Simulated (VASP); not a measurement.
Data:

```
CELL_PARAMETERS angstrom
     -2.70000     2.70000     5.22000
      2.70000    -2.70000     5.22000
      2.70000     2.70000    -5.22000
ATOMIC_POSITIONS crystal
  Zn 0.99318 0.99719 0.99070
  Zn 0.75480 0.25404 0.50368
  Si 0.49936 0.50110 0.00756
  Si 0.26347 0.75175 0.51265
  P  0.87390 0.85846 0.48495
  P  0.14310 0.61523 0.00299
  P  0.37218 0.39320 0.51721
  P  0.60001 0.12903 0.98026
```

Calculation: PBE GGA, VASP's PBE PAW potentials (set 64) (plane waves; VASP). Settings: 300 eV cut-off, 3×3×4 Γ-centred mesh, Fermi-Dirac smearing of 0.050 eV, potentials Zn Si P.

At this cut-off the stress carries a Pulay error, which pulls relaxed volumes low.

Q: Estimate the energy per atom (σ→0), pressure, largest force, band gap (on the k-mesh) with the smallest direct gap where there is one.

A: 
The band gap (on the k-mesh) is 1.22 eV and the smallest direct gap (on the k-mesh) is 1.22 eV. The energy per atom (σ→0) is -4.624 eV/atom, the pressure comes out as 1.69 GPa and the largest force is 1.473 eV/Å.

The absolute energy has meaning only against runs of the same code, potentials and settings.

The structure is a typed ZnSiP2 crystal. The cell was not relaxed at this level, atoms are displaced from their ideal sites. The k-mesh is coarse (spacing up to 0.44 per Å, 2π included), so the numbers may not be converged in it.
